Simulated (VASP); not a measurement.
Data:

```
PbTe
1.0
    0.00000     3.28187     3.28187
    3.28187     0.00000     3.28187
    3.28187     3.28187     0.00000
Te Pb
1 1
Direct
  0.50000   0.50000   0.50000
  0.02285   0.97715   0.02285
```

Computed with PBE GGA, VASP's PBE PAW potentials (set 64) (plane waves; VASP). Settings: 480 eV cut-off, 6×6×6 Γ-centred mesh, Gaussian smearing of 0.050 eV, potentials Te Pb_d.

Unless said otherwise, spin-orbit coupling is left out, though it shifts the bands of the heavy elements here.

Problem. Estimate the energy per atom (σ→0), largest force, band gap (on the k-mesh) with the smallest direct gap where there is one.

Solution. 
| Property | Result |
|---|---|
| band gap (on the k-mesh) | 0.93 eV |
| smallest direct gap (on the k-mesh) | 0.93 eV |
| energy per atom (σ→0) | -362.9 kJ/mol of atoms |
| largest force | 0.00112 Ha/bohr |

Total energies compare only between runs with the same potentials, cut-off and functional.

The compound is PbTe in the rock salt structure. This cell was strained or had an atom moved on purpose.
